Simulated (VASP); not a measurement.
# RbTeO3 (Pm-3m) in VASP: notebook

The runs below take RbTeO3 through single point, with PBEsol.

All numbers are computed with VASP 6.6.1; they aren't measurements. Logs are shortened: lines on timing, memory, paths and dates and some standing lists are left out, and cuts for length are marked.

**1. The cell of the first run**

Symmetry: Pm-3m, No. 221, cubic system. Conventional cell: a = 4.124 Å, b = 4.124 Å, c = 4.124 Å, α = 90.00°, β = 90.00°, γ = 90.00°. Rb (site symmetry m-3m) has 12 O at 2.92 Å and 8 Te at 3.57 Å within 3.8 Å. Te (site symmetry m-3m) has 6 O at 2.06 Å within 2.7 Å. Within 2.7 Å of O (site symmetry 4/mmm) lie 2 Te at 2.06 Å.

**2. Single point, PBEsol**

File INCAR:

```
  ALGO = Normal
  EDIFF = 1E-7
  ENCUT = 520
  GGA = PS
  ISIF = 2
  ISMEAR = -1
  LASPH = T
  LCHARG = F
  LREAL = F
  LWAVE = F
  NBANDS = 24
  NELM = 80
  PREC = Accurate
  SIGMA = 0.05
```

File KPOINTS:

```
k-points
0
Gamma
  5 5 5
```

File POSCAR:

```
RbTeO3
1.0
    4.1239537984      0.0000000000      0.0000000000
    0.0000000000      4.1239537984      0.0000000000
    0.0000000000      0.0000000000      4.1239537984
Rb Te O
1 1 3
Direct
    0.0000000000      0.0000000000      0.0000000000
    0.5000000000      0.5000000000      0.5000000000
    0.5000000000      0.5000000000      0.0000000000
    0.0000000000      0.5000000000      0.5000000000
    0.5000000000      0.0000000000      0.5000000000
```

Potentials or basis: VASP PAW PBE potentials, release 64 (Rb_sv, Te, O).

Run with:

```sh
$ cat potpaw_PBE.64/Rb_sv/POTCAR potpaw_PBE.64/Te/POTCAR potpaw_PBE.64/O/POTCAR > POTCAR
$ mpirun -np 1 vasp_std > vasp.out
```

OUTCAR:

```text
EDIFF = 1E-7
   ENCUT = 520
   GGA = PS
   ISIF = 2
   ISMEAR = -1
   LASPH = T
   LREAL = F
   NELM = 80
   PREC = Accurate

 ion  position               nearest neighbor table
   1  0.000  0.000  0.000-   3 2.92   4 2.92   5 2.92   4 2.92   5 2.92   3 2.92   4 2.92   4 2.92
                             3 2.92   5 2.92   5 2.92   3 2.92   2 3.57   2 3.57   2 3.57   2 3.57
   2  0.500  0.500  0.500-   3 2.06   4 2.06   5 2.06   3 2.06   5 2.06   4 2.06   1 3.57   1 3.57
                             1 3.57   1 3.57   1 3.57   1 3.57   1 3.57   1 3.57
   3  0.500  0.500  0.000-   2 2.06   2 2.06   1 2.92   1 2.92   1 2.92   1 2.92
   4  0.000  0.500  0.500-   2 2.06   2 2.06   1 2.92   1 2.92   1 2.92   1 2.92
   5  0.500  0.000  0.500-   2 2.06   2 2.06   1 2.92   1 2.92   1 2.92   1 2.92

  LATTYP: Found a simple cubic cell.
 ALAT       =     4.1239537984

  Lattice vectors:

 A1 = (   4.1239537984,   0.0000000000,   0.0000000000)
 A2 = (   0.0000000000,   4.1239537984,   0.0000000000)
 A3 = (   0.0000000000,   0.0000000000,   4.1239537984)

Analysis of symmetry for initial positions (statically):
=====================================================================
 Subroutine PRICEL returns:
 Original cell was already a primitive cell.

 Routine SETGRP: Setting up the symmetry group for a
 simple cubic supercell.

 Subroutine GETGRP returns: Found 48 space group operations
 (whereof 48 operations were pure point group operations)
 out of a pool of 48 trial point group operations.

The static configuration has the point symmetry O_h .

Analysis of symmetry for dynamics (positions and initial velocities):
=====================================================================
 Subroutine PRICEL returns:
 Original cell was already a primitive cell.

 Routine SETGRP: Setting up the symmetry group for a
 simple cubic supercell.

 Subroutine GETGRP returns: Found 48 space group operations
 (whereof 48 operations were pure point group operations)
 out of a pool of 48 trial point group operations.

The dynamic configuration has the point symmetry O_h .

 Subroutine INISYM returns: Found 48 space group operations
 (whereof 48 operations are pure point group operations),
 and found     1 'primitive' translations

----------------------------------------------------------------------------------------

                                     Primitive cell

  volume of cell :      70.1361

  direct lattice vectors                    reciprocal lattice vectors
     4.123953798  0.000000000  0.000000000     0.242485743  0.000000000  0.000000000
     0.000000000  4.123953798  0.000000000     0.000000000  0.242485743  0.000000000
     0.000000000  0.000000000  4.123953798     0.000000000  0.000000000  0.242485743

  length of vectors
     4.123953798  4.123953798  4.123953798     0.242485743  0.242485743  0.242485743

  position of ions in fractional coordinates (direct lattice)
     0.000000000  0.000000000  0.000000000
     0.500000000  0.500000000  0.500000000
     0.500000000  0.500000000  0.000000000
     0.000000000  0.500000000  0.500000000
     0.500000000  0.000000000  0.500000000

  ion indices of the primitive-cell ions
   primitive index   ion index
                 1           1
                 2           2
                 3           3
                 4           4
                 5           5

----------------------------------------------------------------------------------------

 KPOINTS: k-points

Automatic generation of k-mesh.
 Grid dimensions read from file:
 generate k-points for:    5    5    5

 Generating k-lattice:

  Cartesian coordinates                     Fractional coordinates (reciprocal lattice)
     0.048497149  0.000000000  0.000000000     0.200000000  0.000000000  0.000000000
     0.000000000  0.048497149  0.000000000     0.000000000  0.200000000  0.000000000
     0.000000000  0.000000000  0.048497149     0.000000000  0.000000000  0.200000000

  Length of vectors
     0.048497149  0.048497149  0.048497149

  Shift w.r.t. Gamma in fractional coordinates (k-lattice)
     0.000000000  0.000000000  0.000000000

 Subroutine IBZKPT returns following result:
 ===========================================

 Found     10 irreducible k-points:

 Following reciprocal coordinates:
            Coordinates               Weight
  0.000000  0.000000  0.000000      1.000000
  0.200000  0.000000  0.000000      6.000000
  0.400000  0.000000  0.000000      6.000000
  0.200000  0.200000  0.000000     12.000000
  0.400000  0.200000  0.000000     24.000000
  0.400000  0.400000  0.000000     12.000000
  0.200000  0.200000  0.200000      8.000000
  0.400000  0.200000  0.200000     24.000000
  0.400000  0.400000  0.200000     24.000000
  0.400000  0.400000  0.400000      8.000000
   k-points           NKPTS =     10   k-points in BZ     NKDIM =     10   number of bands    NBANDS=     24
   number of dos      NEDOS =    301   number of ions     NIONS =      5
   total plane-waves  NPLWV =  32768
   dimension x,y,z NGX =    32 NGY =   32 NGZ =   32
   dimension x,y,z NGXF=    64 NGYF=   64 NGZF=   64
   ions per type =               1   1   3
   NGX,Y,Z   is equivalent  to a cutoff of  12.90, 12.90, 12.90 a.u.
   NGXF,Y,Z  is equivalent  to a cutoff of  25.80, 25.80, 25.80 a.u.
 SYSTEM =  unknown system
   PREC   = accura    normal or accurate (medium, high low for compatibility)
   ISTART =      0    job   : 0-new  1-cont  2-samecut
   ICHARG =      2    charge: 1-file 2-atom 10-const
   ISPIN  =      1    spin polarized calculation?
   LNONCOLLINEAR =      F non collinear calculations
   LSORBIT =      F    spin-orbit coupling
   LASPH  =      T    aspherical Exc in radial PAW
   ENCUT  =  520.0 eV  38.22 Ry    6.18 a.u.   7.67  7.67  7.67*2*pi/ulx,y,z
   NELM   =     80;   NELMIN=  2; NELMDL= -5     # of ELM steps
   EDIFF  = 0.1E-06   stopping-criterion for ELM
   LREAL  =      F    real-space projection
   EDIFFG = 0.1E-05   stopping-criterion for IOM
   NSW    =      0    number of steps for IOM
   IBRION =     -1    ionic relax: 0-MD 1-quasi-New 2-CG
   NFREE  =      0    steps in history (QN), initial steepest desc. (CG)
   ISIF   =      2    stress and relaxation
   ISYM   =      2    0-nonsym 1-usesym 2-fastsym
   POTIM  = 0.5000    time-step for ionic-motion
   TEBEG  =    0.0;   TEEND  =   0.0 temperature during run
   PSTRESS=    0.0 pullay stress
   NELECT =      33.0000    total number of electrons
   NUPDOWN=      -1.0000    fix difference up-down
   EMIN   =  10.00;   EMAX   =-10.00  energy-range for DOS
   EFERMI =   0.00;   METHOD = LEGACY
   ISMEAR =    -1;   SIGMA  =   0.05  broadening in eV -4-tet -1-fermi 0-gaus
   EFERMI_NEDOS =   21; number of points for ismear=-14 and -15
   IALGO  =     38    algorithm
   IMIX   =      4    mixing-type and parameters
     AMIX     =   0.40;   BMIX     =  1.00
     AMIX_MAG =   1.60;   BMIX_MAG =  1.00
  volume/ion in A,a.u.               =      14.03        94.66
  Fermi-wavevector in a.u.,A,eV,Ry     =   1.273305  2.406197 22.059193  1.621305
  Thomas-Fermi vector in A             =   2.406135
   LORBIT       =      0    0 simple, 1 ext, 2 COOP (PROOUT), +10 PAW based schemes
   GGA     = PS    functional components
   LHFCALC =     F    Hartree Fock is set to
   AEXX    =    0.0000 exact exchange contribution
   IVDW    =     0    specifies the selected vdW correction
   LEPSILON=     F    determine dielectric tensor
   LRPA    =     F    only Hartree local field effects (RPA)
 non-spin polarized calculation
  energy-cutoff  :      520.00
  volume of cell :       70.14
 maximum number of plane-waves:      1908
 NGX is ok and might be reduce to    32
   NGX = 15   NGY = 15   NGZ = 15

 number of electron      33.0000018 magnetization

 Free energy of the ion-electron system (eV)
  ---------------------------------------------------
  ext. energy  EPLUGINS =         0.00000000
  ---------------------------------------------------
  free energy    TOTEN  =       -26.42739586 eV

  energy without entropy =      -26.40881001  energy(sigma->0) =      -26.41810294

 E-fermi :   4.3973     XC(G=0): -10.8234

 val. band max:        4.2891783244   @ k =   0.4000   0.2000   0.0000
 cond. band min:       4.4322368254   @ k =   0.4000   0.2000   0.2000
 fundamental gap:      0.1430585009
 Fermi energy:         4.3973462105

 k-point     1 :       0.0000    0.0000    0.0000
  band No.  band energies     occupation
      1     -20.0669      2.00000
      2     -15.4138      2.00000
      3     -12.5877      2.00000
      4     -12.5877      2.00000
      5      -4.6907      2.00000
      6      -4.6907      2.00000
[... 16 lines left out ...]
     23      12.4478      0.00000
     24      13.3294      0.00000

 k-point     2 :       0.2000    0.0000    0.0000
  band No.  band energies     occupation
      1     -20.0427      2.00000
      2     -15.2935      2.00000
      3     -12.8761      2.00000
      4     -12.5810      2.00000
      5      -4.6593      2.00000
      6      -4.5499      2.00000
[... 16 lines left out ...]
     23      12.3936      0.00000
     24      12.7458      0.00000

 k-point     3 :       0.4000    0.0000    0.0000
  band No.  band energies     occupation
      1     -20.0032      2.00000
      2     -15.0228      2.00000
      3     -13.4061      2.00000
      4     -12.5703      2.00000
      5      -5.0593      2.00000
      6      -4.2524      2.00000
[... 16 lines left out ...]
     23      13.6155      0.00000
     24      14.1314      0.00000
[... 136 lines left out ...]
 k-point     9 :       0.4000    0.4000    0.2000
  band No.  band energies     occupation
      1     -19.9532      2.00000
      2     -14.2299      2.00000
      3     -13.4767      2.00000
      4     -13.3087      2.00000
      5      -8.0379      2.00000
      6      -4.5222      2.00000
[... 16 lines left out ...]
     23      14.2878      0.00000
     24      14.7571      0.00000

 k-point    10 :       0.4000    0.4000    0.4000
  band No.  band energies     occupation
      1     -19.9366      2.00000
      2     -13.8514      2.00000
      3     -13.4445      2.00000
      4     -13.4445      2.00000
      5      -9.1527      2.00000
      6      -4.6964      2.00000
[... 16 lines left out ...]
     23      14.4061      0.00000
     24      14.7276      0.00000

------------------------ aborting loop because EDIFF is reached ----------------------------------------

  FORCE on cell =-STRESS in cart. coord.  units (eV):
  Direction    XX          YY          ZZ          XY          YZ          ZX
  --------------------------------------------------------------------------------------
  -------------------------------------------------------------------------------------
  Total       -0.0439070     -0.0439070     -0.0439070     -0.0000000      0.0000000     -0.0000000
  in kB       -1.0030042     -1.0030042     -1.0030042     -0.0000000      0.0000000     -0.0000000
  external PRESSURE =      -1.0030042 kB  Pullay stress =       0.0000000 kB

 VOLUME and BASIS-vectors are now :
 -----------------------------------------------------------------------------
  energy-cutoff  :      520.00
  volume of cell :       70.14
      direct lattice vectors                 reciprocal lattice vectors
     4.123953798  0.000000000  0.000000000     0.242485743  0.000000000  0.000000000
     0.000000000  4.123953798  0.000000000     0.000000000  0.242485743  0.000000000
     0.000000000  0.000000000  4.123953798     0.000000000  0.000000000  0.242485743

 POSITION                                       TOTAL-FORCE (eV/Angst)
 -----------------------------------------------------------------------------------
      0.00000      0.00000      0.00000         0.000000      0.000000      0.000000
      2.06198      2.06198      2.06198         0.000000      0.000000      0.000000
      2.06198      2.06198      0.00000         0.000000      0.000000      0.000000
      0.00000      2.06198      2.06198         0.000000      0.000000      0.000000
      2.06198      0.00000      2.06198         0.000000      0.000000      0.000000
 -----------------------------------------------------------------------------------
    total drift:                                0.000000     -0.000000     -0.000000

  FREE ENERGIE OF THE ION-ELECTRON SYSTEM (eV)
  ---------------------------------------------------
  free  energy   TOTEN  =       -26.4273958603 eV

  energy  without entropy=      -26.4088100142  energy(sigma->0) =      -26.41810294
```

It took 28 s on 1 thread of Intel Xeon Platinum 8259CL at 2.50GHz (Skylake/Cascade Lake), shared host; peak memory 0.18 GiB.

What came out:

```yaml
Free_energy: -26.4274 eV
Pressure: -0.1 GPa
```

Caveat: the PAW data sets were made with another functional, which shifts forces and pressure a little; spin-orbit coupling is left out, which moves the levels of the heavy elements; an odd number of electrons without spin polarisation forces a metal; a magnetic or distorted state may lie lower.

**3. Single point, PBEsol**

File INCAR:

```
SYSTEM = RbTeO3
PREC = Accurate
ENCUT = 520
EDIFF = 1E-7
ISMEAR = -1
SIGMA = 0.05
LREAL = .False.
LASPH = .True.
NELM = 60
ALGO = Normal
ISIF = 2
LWAVE = .False.
LCHARG = .True.
GGA = PS
LELF = .True.
LVHAR = .True.
NBANDS = 24
```

File KPOINTS:

```
regular mesh
0
Gamma
  5 5 5
  0 0 0
```

POSCAR is that of step 2.

Potentials or basis: VASP PAW PBE potentials, release 64 (Rb_sv, Te, O).

Run with:

```sh
$ cat potpaw_PBE.64/Rb_sv/POTCAR potpaw_PBE.64/Te/POTCAR potpaw_PBE.64/O/POTCAR > POTCAR
$ mpirun -np 1 vasp_std > vasp.out
```

Wall time 25 s (1 thread of Intel Xeon Platinum 8259CL at 2.50GHz (Skylake/Cascade Lake), shared host); peak memory 0.18 GiB.

The run converged. Its results:

```
Free energy : -26.4274 eV
Pressure    : -0.1 GPa
```

Levels at points of the mesh, in eV from the Fermi level:
```
           k point  band 13  band 14  band 15  band 16  band 17  band 18  band 19  band 20  band 21  band 22
(0.00, 0.00, 0.00)    -1.94    -1.94    -1.69    -1.69    -1.69     6.56     6.78     6.78     8.05     8.05
```

Caveat: the PAW data sets were made with another functional, which shifts forces and pressure a little; spin-orbit coupling is left out, which moves the levels of the heavy elements; an odd number of electrons without spin polarisation forces a metal; a magnetic or distorted state may lie lower.
